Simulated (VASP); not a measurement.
A convergence study with VASP on Tm (hcp): one setting is varied, all else stays as given below, so the limit is that of these other settings.

```
Tm
1.0
    1.77000    -3.06573     0.00000
    1.77000     3.06573     0.00000
    0.00000     0.00000     5.55000
Tm
2
Direct
  0.33333   0.66667   0.25000
  0.66667   0.33333   0.75000
```

Method: PBE GGA, VASP's PBE PAW potentials (set 64) (plane waves; VASP). The tightest run used: 550 eV cut-off, 21×21×13 Γ-centred mesh, tetrahedra with Blöchl corrections, potentials Tm_3.

The 4f electrons are frozen in the core of the lanthanide potential, so the 4f levels and their magnetism are missing.

The reference is 21×21×13 mesh, which took about 2 core-minutes. The timings are rough (shared machines, no repeats); factors under 2 mean little.

Task: Of the settings 3×3×2 mesh; 4×4×2 mesh; 5×5×3 mesh; 6×6×4 mesh; 7×7×4 mesh; 8×8×5 mesh; 9×9×6 mesh; 10×10×6 mesh; 11×11×7 mesh; 12×12×7 mesh; 13×13×8 mesh; 14×14×9 mesh; 15×15×9 mesh; 16×16×10 mesh; 17×17×10 mesh; 18×18×11 mesh; 19×19×12 mesh; 20×20×12 mesh; 21×21×13 mesh, which is the lowest that keeps the difference from the reference in the stress, largest component (GPa) within 0.1 from there on, and what does it cost?

Result: 13×13×8 mesh; its cost over the reference is about 1/3.
| setting | difference in the stress, largest component (GPa) | cost over the reference |
|---|---|---|
| 3×3×2 mesh | 1.57 | about 1/10 |
| 4×4×2 mesh | 0.82 | about 1/10 |
| 5×5×3 mesh | 0.36 | about 1/10 |
| 6×6×4 mesh | 0.30 | about 1/9 |
| 7×7×4 mesh | 0.09 | about 1/8 |
| 8×8×5 mesh | 0.30 | about 1/7 |
| 9×9×6 mesh | 0.04 | about 1/5 |
| 10×10×6 mesh | 0.07 | about 1/4 |
| 11×11×7 mesh | 0.15 | about 1/4 |
| 12×12×7 mesh | 0.15 | about 1/3 |
| 13×13×8 mesh | 0.01 | about 1/3 |
| 14×14×9 mesh | 0.03 | about 1/2 |
| 15×15×9 mesh | 0.02 | about 1/2 |
| 16×16×10 mesh | 0.03 | within a factor of 2 |
| 17×17×10 mesh | 0.03 | within a factor of 2 |
| 18×18×11 mesh | 0.01 | within a factor of 2 |
| 19×19×12 mesh | 0.00 | within a factor of 2 |
| 20×20×12 mesh | 0.00 | within a factor of 2 |
| 21×21×13 mesh | 0.00 | reference |

Left out are rungs that failed or repeat a setting and relaxations that didn't move; long series are thinned to 24 rows.

The compound is Tm in the hcp structure. The cell was not relaxed at this level.
